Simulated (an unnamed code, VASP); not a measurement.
# SrBiPd: VASP beside the unnamed code

The input INCAR:

```
PREC = Accurate ; ENCUT = 520
EDIFF = 1E-6 ; ISMEAR = -1
SIGMA = 0.1 ; LREAL = F
LASPH = T ; NELM = 100
ALGO = Fast ; ISIF = 2
LWAVE = F ; LCHARG = T
GGA = PS ; LELF = T
LVHAR = T ; NBANDS = 44
```

KPOINTS

```
regular mesh
0
Gamma
  8 8 4
```

File POSCAR:

```
SrBiPd
1.0
    2.3762248300      4.1157423600      0.0000000000
   -2.3762248300      4.1157423600      0.0000000000
    0.0000000000      0.0000000000      8.9884133200
Bi Pd Sr
2 2 2
Direct
    0.3333000000      0.3334000000      0.7500000000
    0.6666000000      0.6667000000      0.2500000000
    0.0000000000      0.0000000000      0.0000000000
    0.0000000000      0.0000000000      0.5000000000
    0.3333000000      0.3334000000      0.2500000000
    0.6666000000      0.6667000000      0.7500000000
```

Input for the unnamed code:

```yaml
crystal:
  lattice:
    - [2.37622483, 4.11574236, 0.0]
    - [-2.37622483, 4.11574236, 0.0]
    - [0.0, 0.0, 8.98841332]
  atoms:
    - { symbol: Bi, position: [0.3333, 0.3334, 0.75] }
    - { symbol: Bi, position: [0.6666, 0.6667, 0.25] }
    - { symbol: Pd, position: [0.0, 0.0, 0.0] }
    - { symbol: Pd, position: [0.0, 0.0, 0.5] }
    - { symbol: Sr, position: [0.3333, 0.3334, 0.25] }
    - { symbol: Sr, position: [0.6666, 0.6667, 0.75] }
  symmetry: { tolerance: 0.0003 }
kpoints:
  mp_grid: { grid: [8, 8, 4], shift: [0, 0, 0] }
  band_path:
    path:
      - [0.0, 0.0, 0.0]
      - [0.5, 1.0e-08, 0.0]
      - [0.66666668, 0.33333335, 0.0]
      - [0.0, 0.0, 0.0]
      - [0.0, 0.0, 0.5]
      - [0.5, 1.0e-08, 0.5]
      - [0.66666668, 0.33333335, 0.5]
      - [0.0, 0.0, 0.5]
      - [0.5, 1.0e-08, 0.5]
      - [0.5, 1.0e-08, 0.0]
      - [0.66666668, 0.33333335, 0.5]
    npoints: 6
magnetization:
  spin_polarized: false
scf:
  occupations: { method: fermi_dirac }
  lower_state_search: "off"
  max_iter: 200
hamiltonian:
  pseudopotentials: { kind: paw }
  xc: pbesol
basis:
  ecutwfc: 420
  fft_grid_basis: typed
output:
  forces: true
  stress: true
  eigenvalues: true
  bader: true
  populations: true
  elf: true
  write_potential: true
  volumetric_format: npy
  dos:
    e_range: [-12, 8]
    de: 0.05
    projected: { site_lists: { Bi: [Bi], Pd: [Pd], Sr: [Sr] } }
checkpoint:
  read: saved_state
```

The cell was built by a generator and needn't be a form met in nature.

Alike in both runs: task single point; functional PBEsol; k mesh 8 × 8 × 4; no spin polarisation.

|  | VASP | unnamed code |
| --- | --- | --- |
| version | VASP 6.6.1 | unnamed code |
| potentials or method | VASP PAW PBE potentials, release 64 (Bi_d, Pd, Sr_sv) | PAW plane waves |
| plane-wave cutoff (eV) | 520 | 420 |
| occupations | fermi-dirac, width 0.1 eV | fermi-dirac |
| valence electrons in the cell | 70 | 86 |

|  | VASP | unnamed code | unnamed code less VASP |
| --- | --- | --- | --- |
| pressure (GPa) | 6.3 | 6.2 | -0.14 |
| largest component of the traceless stress (GPa) | 19.47 | 19.32 | -0.149 |

The two sets of potentials don't hold the same shells in valence. The unnamed code warned: «structure_snapped_to_symmetry».

Caveats: the PAW data sets were made with another functional, which shifts forces and pressure a little (VASP); spin-orbit coupling is left out, which moves the levels of the heavy elements.
